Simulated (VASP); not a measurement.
Calculation: revPBE GGA, VASP's PBE PAW potentials (set 64) (plane waves; VASP).

Input for VASP

**POSCAR**
```
ZnF2
1
    4.8648269475     0.0000000000     0.0000000000
    0.0000000000     4.8648269475     0.0000000000
    0.0000000000     0.0000000000     3.2162684007
Zn F
2 4
Direct
  1.0000000000   0.0000000000   1.0000000000
  0.5000000000   0.5000000000   0.5000000000
  0.3045555292   0.3045555292   1.0000000000
  0.8045555292   0.1954444708   0.5000000000
  0.1954444708   0.8045555292   0.5000000000
  0.6954444708   0.6954444708   0.0000000000
```

### INCAR
```
! general
SYSTEM  = ZnF2
PREC    = Accurate
ENCUT   = 520
LREAL   = F
LASPH   = T
ICHARG  = 11

! electronic loop
EDIFF   = 1E-7
NELM    = 100
ALGO    = Normal
LMAXMIX = 4

! smearing
ISMEAR  = 0
SIGMA   = 0.05

! functional
GGA     = RE

! output
LWAVE   = F
LCHARG  = F
LORBIT  = 11
```

File KPOINTS:
```
k-points along high-symmetry lines
10
Line-mode
Reciprocal
  0.000000   0.000000   0.000000 ! GAMMA
  0.000000   0.500000   0.000000 ! X

  0.000000   0.500000   0.000000 ! X
  0.500000   0.500000   0.000000 ! M

  0.500000   0.500000   0.000000 ! M
  0.000000   0.000000   0.000000 ! GAMMA

  0.000000   0.000000   0.000000 ! GAMMA
  0.000000   0.000000   0.500000 ! Z

  0.000000   0.000000   0.500000 ! Z
  0.000000   0.500000   0.500000 ! R

  0.000000   0.500000   0.500000 ! R
  0.500000   0.500000   0.500000 ! A

  0.500000   0.500000   0.500000 ! A
  0.000000   0.000000   0.500000 ! Z

  0.000000   0.500000   0.000000 ! X
  0.000000   0.500000   0.500000 ! R

  0.500000   0.500000   0.000000 ! M
  0.500000   0.500000   0.500000 ! A
```

POTCAR, in this order: Zn F (PBE.64 set). Program: vasp_std. Read from the step before: CHGCAR.

Output of the run:

OSZICAR:
```
       N       E                     dE             d eps       ncg     rms          rms(c)
DAV:   1     0.590533026975E+03    0.59053E+03   -0.27421E+04  5596   0.225E+03
DAV:   2     0.444670854281E+02   -0.54607E+03   -0.52509E+03  6359   0.536E+02
DAV:   3    -0.200905330290E+02   -0.64558E+02   -0.63939E+02  6532   0.187E+02
DAV:   4    -0.215035338127E+02   -0.14130E+01   -0.14116E+01  6203   0.311E+01
DAV:   5    -0.215171806575E+02   -0.13647E-01   -0.13645E-01  6493   0.277E+00
DAV:   6    -0.215173989058E+02   -0.21825E-03   -0.21824E-03  6322   0.314E-01
DAV:   7    -0.215174038018E+02   -0.48960E-05   -0.48959E-05  6549   0.411E-02
DAV:   8    -0.215174039363E+02   -0.13454E-06   -0.13451E-06  5865   0.613E-03
DAV:   9    -0.215174039404E+02   -0.40563E-08   -0.40688E-08  4649   0.986E-04
   1 F= -.21517404E+02 E0= -.21517404E+02  d E =-.683352E-15
```

OUTCAR:
```
 val. band max:       -1.9217758615   @ k =   0.0000   0.5000   0.5000

 cond. band min:       1.5929576865   @ k =   0.0000   0.0000   0.0000



 k-point     1 :       0.0000    0.0000    0.0000
  band No.  band energies     occupation
      1     -23.0969      2.00000
      2     -22.4936      2.00000
      3     -22.4936      2.00000
      4     -22.4731      2.00000
      5      -7.2664      2.00000
      6      -6.6188      2.00000
      7      -5.9874      2.00000
      8      -5.9874      2.00000
      9      -5.7772      2.00000
     10      -4.8366      2.00000
     11      -4.7838      2.00000
     12      -4.7376      2.00000
     13      -4.7376      2.00000
     14      -4.6698      2.00000
     15      -4.6035      2.00000
     16      -4.6035      2.00000
     17      -4.4870      2.00000
     18      -4.3546      2.00000
     19      -3.4820      2.00000
     20      -3.3045      2.00000
     21      -2.9755      2.00000
     22      -2.9755      2.00000
     23      -2.6505      2.00000
     24      -2.1333      2.00000
     25      -2.1333      2.00000
     26      -1.9461      2.00000
     27       1.5930      0.00000
     28       6.9322      0.00000
     29       7.8702      0.00000
     30       7.8702      0.00000
     31      11.7103      0.00000

 k-point     2 :       0.0000    0.0556    0.0000
  band No.  band energies     occupation
      1     -23.0931      2.00000
      2     -22.5097      2.00000
      3     -22.4929      2.00000
      4     -22.4618      2.00000
      5      -7.2531      2.00000
      6      -6.6138      2.00000
      7      -5.9868      2.00000
      8      -5.9863      2.00000
      9      -5.7703      2.00000
     10      -4.8675      2.00000
     11      -4.7950      2.00000
     12      -4.7845      2.00000
     13      -4.7577      2.00000
     14      -4.7422      2.00000
     15      -4.5811      2.00000
     16      -4.5269      2.00000
     17      -4.4595      2.00000
     18      -4.3160      2.00000
...
```

The density is held fixed in this step, so its total energy and stress have no physical meaning.

The compound is ZnF2 in the rutile structure. It was relaxed first, which changed the volume by +10 %.
